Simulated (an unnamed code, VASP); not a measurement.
## Cross-check of Pt (zigzag Pt chain) between VASP and the unnamed code

One calculation is typed for both programs; each brings its own data sets. How far apart do they land? Of the first pair: The structure shown is the start of the unnamed-code relaxation below; VASP solves that cell, so the two are compared at the walk's first step.

Main program and level: unnamed code; plane waves, with VASP 6.6.1 beside it; PBE and RPBE.

In doubt: warnings of the run leave room for a lower electronic state, so energies may not be the lowest and differences between runs may mislead.

## 1. Set-up

The cell holds 2 atoms: 2 Pt. Cell: a = 9.000 Å, b = 7.500 Å, c = 4.563 Å, α = 90.0°, β = 90.0°, γ = 90.0°. Vacuum lies along a and b. The structure's axis is c.

Coordinates:

```cif
data_structure
_symmetry_space_group_name_H-M 'P 1'
_symmetry_Int_Tables_number 1
_cell_length_a 9.0000
_cell_length_b 7.5000
_cell_length_c 4.5631
_cell_angle_alpha 90.000
_cell_angle_beta 90.000
_cell_angle_gamma 90.000
_cell_volume 308.01
loop_
_atom_site_label
_atom_site_type_symbol
_atom_site_fract_x
_atom_site_fract_y
_atom_site_fract_z
_atom_site_occupancy
Pt1 Pt 0.43260 0.50000 0.00000 1
Pt2 Pt 0.56740 0.50000 0.50000 1
```

## 2. The unnamed code: relaxation, PBE

The unnamed code runs on its PAW jth soft_2 files.

The two programs are compared at the cell with which this relaxation starts, whose forces are those of its first step.

input.yaml

```yaml
crystal:
  lattice:
    - [9.0, 0.0, 0.0]
    - [0.0, 7.5, 0.0]
    - [0.0, 0.0, 4.5630731599]
  atoms:
    - { symbol: Pt, position: [0.432604749, 0.5, 0.0], spin: 0.6 }
    - { symbol: Pt, position: [0.567395251, 0.5, 0.5], spin: 0.6 }
magnetization:
  spin_polarized: true
kpoints:
  mp_grid: { grid: [1, 1, 18] }
scf:
  occupations: { method: fermi_dirac, width: 0.05 }
hamiltonian:
  xc: pbe
  pseudopotentials: { kind: paw, source: jth }
relax:
  cell: { fix: [a, b, alpha, beta, gamma] }
  max_steps: 60
```

Run with:

```bash
> dft run input.yaml --threads 4 --pin off --max-ram 8192MiB --backend cpu --events-out ev --progress --plain --runs-dir out
```

Numbers of over 12 decimals in the logs are rounded to 6 here.

What it wrote:

```text
Warning: <dir> the checks of this Pt dataset prove no rule for summing its radial tables, as where they were carried onto another mesh than they were made on, and Gregory's rule is taken, under which a leading mesh point left out moves its sums only by what lay on the interval it spanned. That does not make them correct, and they differ from Quantum ESPRESSO's on this file; a re-export a fraction of a mesh step off can move them. hamiltonian.pseudopotentials.radial_quadrature: simpson_from_first_knot sums it by `pw.x`'s rule; on a PAW file no value gives `pw.x`'s numbers. What more to know: hamiltonian.pseudopotentials.radial_quadrature, in the input reference
Engine: dft, aarch64-unknown-linux-gnu
Pseudopotentials: kind: paw
Pseudopotential: Pt, paw, valence charge 10, recommended cutoff 750 eV (normal), Pt.paw
Functional definition: PBE
  parameter kappa = 0.804
  parameter beta = 0.066725
  exchange = pbe_x(kappa = kappa, mu = beta*pi^2/3)
  correlation = pbe_c(beta = beta)
Crystal: 2 atoms, lattice volume = 308.007 Å³
Basis set: ecut = 750 eV, 14385 PW (Γ), exchange–correlation on 162×144×90 points (8 copies of the dense FFT grid, shifted against one another)
Bands: 15, of which v1, the nominal top of the filled ones, is band 10 counted from 1 (9 counted from 0)
Symmetry: 8 space group operations
Space group: Pmma (ITA 51), of the structure as read, at distance tolerance 6.8e-5 Å
Magnetic group: BNS 51.289 (UNI 387), of the structure as read, at distance tolerance 6.8e-5 Å
k-points: 10 of 18
Non-local potential: Pt, projectors of the file, l = 0: 2, l = 1: 2, l = 2: 2
PAW form: soft (Blöchl's): semilocal exchange-correlation on the pseudo side does not see the compensation charge
PAW one-centre angular grid: Pt, 590 points (default); XC on 64 Gauss nodes
Initial density: superposition of atomic densities (neutral atoms: chi_scale 0, normalization atom)
Starting moments: Σ|m| = 1.2 μB on 2 of 2 sites
Initial wavefunctions: pseudopotential atomic-orbital guess
Functional: x = pbe(κ = 0.804, μ = 0.219515), c = pbe(β = 0.066725)
SCF iter   1: F=—  HF=-20329.484504 eV  |F-HF|=—  |Δ(HF+E_count)|=         —  Δρ=1.24e-2 (↑1.05e-2 ↓1.24e-2)  dr2=1.45e0  dr2_m=3.16e-2  M=1.130 μB ∫|m|=1.151 μB  β_m=0.30  ethr=3.10e-3  ⟨swp⟩=11.1  Hψ=2747  notcnv=0
Mixer restart at iter 1: flushing history
preconditioner: auto → LDOS  [metal: Δε(μ)=0.064 eV  Ē_g=5.022 eV  σ=0.050 eV  W_gap=0.28  n_scr=26 (ndim 8)  ℏωp=9.5 eV  f_vac=0.668  D(μ)=4.00/eV (n_scr^D=12)]
spin=Collinear: LDOS preconditioning applied to the charge; magnetization (m = ρ↑ − ρ↓) channel mixes plain (no charge-response kernel on spin).
SCF iter   2: F=—  HF=-20329.460623 eV  |F-HF|=—  |Δ(HF+E_count)|=   2.39e-2  Δρ=7.85e-3 (↑6.28e-3 ↓7.85e-3)  dr2=4.68e-1  dr2_m=1.90e-2  M=1.162 μB ∫|m|=1.186 μB  β_m=0.51  ethr=3.10e-3  ⟨swp⟩=3.0  Hψ=746  notcnv=0
SCF iter   3: F=—  HF=-20329.524467 eV  |F-HF|=—  |Δ(HF+E_count)|=   6.38e-2  Δρ=1.64e-3 (↑1.36e-3 ↓1.64e-3)  dr2=6.60e-3  dr2_m=3.12e-3  M=1.227 μB ∫|m|=1.267 μB  β_m=0.71  ethr=2.34e-3  ⟨swp⟩=2.2  Hψ=567  notcnv=0
SCF iter   4: F=—  HF=-20329.538041 eV  |F-HF|=—  |Δ(HF+E_count)|=         —  Δρ=1.15e-3 (↑1.03e-3 ↓1.15e-3)  dr2=5.70e-4  dr2_m=3.21e-3  M=1.342 μB ∫|m|=1.399 μB  β_m=0.71  ethr=3.30e-5  ⟨swp⟩=2.2  Hψ=763  notcnv=0
Mixer restart at iter 4: flushing history
SCF iter   5: F=—  HF=-20329.538319 eV  |F-HF|=—  |Δ(HF+E_count)|=   2.79e-4  Δρ=5.45e-4 (↑5.45e-4 ↓5.17e-4)  dr2=3.99e-5  dr2_m=7.72e-4  M=1.359 μB ∫|m|=1.424 μB  β_m=0.85  ethr=2.85e-6  ⟨swp⟩=2.5  Hψ=588  notcnv=0
SCF iter   6: F=—  HF=-20329.538471 eV  |F-HF|=—  |Δ(HF+E_count)|=   1.52e-4  Δρ=1.32e-4 (↑5.34e-5 ↓1.32e-4)  dr2=1.18e-4  dr2_m=9.03e-6  M=1.376 μB ∫|m|=1.449 μB  β_m=0.74  ethr=1.99e-7  ⟨swp⟩=3.2  Hψ=708  notcnv=0
SCF iter   7: F=—  HF=-20329.538433 eV  |F-HF|=—  |Δ(HF+E_count)|=   3.83e-5  Δρ=2.68e-5 (↑2.35e-5 ↓2.68e-5)  dr2=6.92e-7  dr2_m=1.54e-6  M=1.378 μB ∫|m|=1.451 μB  β_m=0.87  ethr=1.99e-7  ⟨swp⟩=2.7  Hψ=615  notcnv=0
SCF iter   8: F=—  HF=-20329.538433 eV  |F-HF|=—  |Δ(HF+E_count)|=   5.01e-8  Δρ=7.42e-6 (↑7.42e-6 ↓6.79e-6)  dr2=4.12e-8  dr2_m=1.29e-7  M=1.379 μB ∫|m|=1.453 μB  β_m=0.87  ethr=3.46e-9  ⟨swp⟩=2.6  Hψ=601  notcnv=0
[...]
SCF 1 converged in 10 iterations: F = -20329.538433 eV  dr2 = 1.11e-9
  greatest PAW one-centre occupation: 0.881 electrons in one spin orbital (limit 2), on the Pt atom at site 1 (counted from 0), in its partial waves of l = 2
[...]
preconditioner: auto → LDOS  [metal: Δε(μ)=0.042 eV  Ē_g=5.587 eV  σ=0.050 eV  W_gap=0.20  n_scr=8 (ndim 8)  ℏωp=9.8 eV  f_vac=0.685  D(μ)=4.43/eV (n_scr^D=20)]
spin=Collinear: LDOS preconditioning applied to the charge; magnetization (m = ρ↑ − ρ↓) channel mixes plain (no charge-response kernel on spin).
[...]
SCF iter  11: F=—  HF=-20330.045466 eV  |F-HF|=—  |Δ(HF+E_count)|=   1.51e-8  Δρ=3.33e-7 (↑3.33e-7 ↓2.41e-7)  dr2=1.49e-10  dr2_m=1.71e-10  M=-0.000 μB ∫|m|=0.000 μB  β_m=1.00  ethr=1.51e-11  ⟨swp⟩=4.1  Hψ=830  notcnv=0
[...]
SCF 5 converged in 13 iterations: F = -20330.045466 eV  dr2 = 3.06e-13
relax step   5: F+E_penalty+E_count = -20330.04546566 eV  Δ(F+E_penalty+E_count) = -2.459e-3 eV  max|allowed force component| = 8.729e-3 eV/Å  Δτ_max = 0.0012 Å  P = -0.044 GPa  Ω = 288.764 Å³  energy of the carried Pulay correction = +3.670e-4 eV  fix = [a, b, alpha, beta, gamma]  reactions: a -0.017, b -0.095 GPa  (13 SCF iters, accepted)
Basis set: ecut = 750 eV, 13507 PW (Γ), exchange–correlation on 162×144×80 points (8 copies of the dense FFT grid, shifted against one another)
Initial wavefunctions: pseudopotential atomic-orbital guess (no wavefunctions were taken with the density)
iter 1 solved again at ethr=4.76e-7 eV; its pass at ethr=3.10e-3 eV (dr2=9.51e-5 eV) is discarded
SCF iter   1: F=—  HF=-20330.045067 eV  |F-HF|=—  |Δ(HF+E_count)|=         —  Δρ=1.02e-5 (↑1.02e-5 ↓1.02e-5)  dr2=6.22e-8  dr2_m=1.09e-13  M=0.000 μB ∫|m|=0.000 μB  β_m=0.65  ethr=4.76e-7  ⟨swp⟩=4.0  Hψ=3980  notcnv=0
eigensolver tolerance schedule: the retry pair's looser diagonalisation over-reported the residual by 1526.98 of it (diagonalisation noise at 0.31 of the residual, at the tolerance the schedule requests for it); recorded, not acted on — ethr = c·dr2/N_el stays at c = 1.0e-1
preconditioner: auto → LDOS  [metal: Δε(μ)=0.049 eV  Ē_g=5.579 eV  σ=0.050 eV  W_gap=0.23  n_scr=8 (ndim 8)  ℏωp=9.8 eV  f_vac=0.685  D(μ)=4.40/eV (n_scr^D=20)]
spin=Collinear: LDOS preconditioning applied to the charge; magnetization (m = ρ↑ − ρ↓) channel mixes plain (no charge-response kernel on spin).
SCF iter   2: F=—  HF=-20330.045095 eV  |F-HF|=—  |Δ(HF+E_count)|=   2.82e-5  Δρ=3.81e-6 (↑3.81e-6 ↓3.81e-6)  dr2=1.13e-8  dr2_m=2.02e-13  M=0.000 μB ∫|m|=0.000 μB  β_m=0.65  ethr=3.11e-10  ⟨swp⟩=3.9  Hψ=771  notcnv=0
SCF iter   3: F=—  HF=-20330.045096 eV  |F-HF|=—  |Δ(HF+E_count)|=   1.91e-7  Δρ=5.11e-7 (↑5.04e-7 ↓5.11e-7)  dr2=1.74e-9  dr2_m=1.74e-13  M=0.000 μB ∫|m|=0.000 μB  β_m=0.61  ethr=5.65e-11  ⟨swp⟩=2.4  Hψ=591  notcnv=0
SCF iter   4: F=—  HF=-20330.045096 eV  |F-HF|=—  |Δ(HF+E_count)|=   1.05e-9  Δρ=1.91e-7 (↑1.91e-7 ↓1.90e-7)  dr2=2.29e-10  dr2_m=2.99e-13  M=0.000 μB ∫|m|=0.000 μB  β_m=0.70  ethr=8.72e-12  ⟨swp⟩=2.5  Hψ=578  notcnv=0
SCF iter   5: F=—  HF=-20330.045096 eV  |F-HF|=—  |Δ(HF+E_count)|=  4.37e-10  Δρ=6.61e-8 (↑6.61e-8 ↓5.73e-8)  dr2=3.30e-11  dr2_m=3.85e-13  M=0.000 μB ∫|m|=0.000 μB  β_m=0.85  ethr=1.14e-12  ⟨swp⟩=2.5  Hψ=520  notcnv=0
SCF iter   6: F=-20330.045096 eV  HF=-20330.045096 eV  |F-HF|=1.46e-11  |Δ(HF+E_count)|=  5.09e-11  Δρ=1.05e-8 (↑1.05e-8 ↓9.09e-9)  dr2=1.53e-12  dr2_m=6.62e-14  M=0.000 μB ∫|m|=0.000 μB  ethr=1.00e-12  ⟨swp⟩=6.0  Hψ=1605  notcnv=0
the starting moments were not kept: the SCF closed with an absolute magnetisation of 1.8e-5 μB, where they sum to 1.2 μB in size (2 sites). That is at most 0.1 of that sum.
SCF 6 converged in 6 iterations: F = -20330.045096 eV  dr2 = 1.53e-12
relax step   6: F+E_penalty+E_count = -20330.04509563 eV  Δ(F+E_penalty+E_count) = +3.700e-4 eV  max|allowed force component| = 9.093e-3 eV/Å  Δτ_max = 0.0000 Å  P = -0.044 GPa  Ω = 288.764 Å³  fix = [a, b, alpha, beta, gamma]  reactions: a -0.016, b -0.095 GPa  stress off target by 2.01e-2 GPa on what of the cell is left free  SCF on the basis re-selected at this cell (its energy is not comparable with the rows above)  (6 SCF iters)
basis re-selected at this cell: Δ(F+E_penalty+E_count) = +3.700e-4 eV, ΔP = +0.000 GPa vs the last step (what re-selecting the basis moved, of the pressure what is left beyond the Pulay correction that the steps carried, after the strain that the cell walked since its last selection, with what the two solves' SCF thresholds leave and, on support functions, any second-order correction that the steps lacked; it is no measure of the basis error at this ecutwfc). The dense FFT grid was sized anew with the basis: this SCF ran on 81×72×40 points, the steps before it on 81×72×45, so part of this shift can come from that change (see relax.cell in the input reference). [rest of the remark cut]
SCF converged after 6 iterations
Magnetization: 0.0000 μB (10.0000 up, 10.0000 down)
Absolute magnetization: 0.0000 μB (∫|ρ↑−ρ↓|, with the PAW one-centre terms)
Spin contamination: 0.0000 ħ² per cell (⟨S²⟩ above its minimum at these occupations)
Per-site moments (μB) at R_I (Å): [(7.388063393095631e-6, 0.977509), (7.388063393068267e-6, 0.977509)]
Free energy (F): -20330.045096 eV
Harris-Foulkes:  -20330.045096 eV  (|F-HF|=1.46e-11)
Internal energy: -20330.008220 eV  (E = F + TS)
E sigma→0 (E₀):  -20330.026658 eV
Entropy (-TS):   -0.036876 eV (-18.438 meV/atom)
Fermi energy:    -3.333983 eV
--- Per-component energies (eV) ---
  E_band       = -108.720732
  E_kinetic    = 432.702275
  E_local      = -2840.022777  (includes V_loc(G=0)·N_el)
  E_nonlocal   = 395.913537
  E_hartree    = 1173.111013
  E_xc         = -153.221053
  E_vxc        = -176.248082  (∫ρ·V_xc dr)
  E_paw        = -19118.045277  (= ΣΔE_a)
  E_vpaw       = -267.287789  (= ΣTr[D̂ρ^β])
  E_aug_tail   = 0.000124  (compensation charges beyond the density's cutoff)
  E_ewald      = -220.446062
  E_smearing   = -0.036876  (= −TS)
  E_closure    = -0.000000  (closes the sum)
  Σ components = -20330.045096   (vs F -20330.045096, Δ=0.00e0)
--- Forces (eV/Å), atoms counted from 1 ---
  atom   1  Pt    -0.00909280     0.00000000     0.00000000
  atom   2  Pt     0.00909280     0.00000000     0.00000000
  max |Σ_I F_I| component: 0.00e0 eV/Å
--- Stress (GPa, compression-positive) ---
       -0.016479       0.000000       0.000000
        0.000000      -0.094572       0.000000
        0.000000       0.000000      -0.020089
  P = ⅓ Tr σ = -0.0437 GPa (-0.437 kbar)
--- Relaxed structure (5 steps of the walk, 5 accepted, 1 SCFs on fresh bases) ---
  F+E_penalty+E_count = -20330.04509563 eV   max|allowed force component| = 9.093e-3 eV/Å   (the final SCF, on the basis selected at the relaxed cell)
  cell:  # Å, volume = 288.7638 Å³
    - [9.0, 0.0, 0.0]
    - [0.0, 7.5, 0.0]
    - [0.0, 0.0, 4.277982]
  atoms:
    - { symbol: Pt, position: [0.443336, 0.5, 0.0] }
    - { symbol: Pt, position: [0.556664, 0.5, 0.500000] }
```

The job ended after 42 s (4 threads of Arm Neoverse V2, shared host).

(Part 1 of 3 ends here.)

[Lines on the potential files, build, host, timing and source positions are cut from VASP's logs without a mark.]

[Logs are printed without paths, hosts, clocks, repeated set-up lines and the standing remarks that a program may print on its own settings, such as how far it seeks lower states.]

[Hosts, paths, dates, database ids (printed as entryN), source tags and the programs' standing remarks are cut or masked in the printed files.]

[VASP runs that did not converge can be left out without a line of their own.]
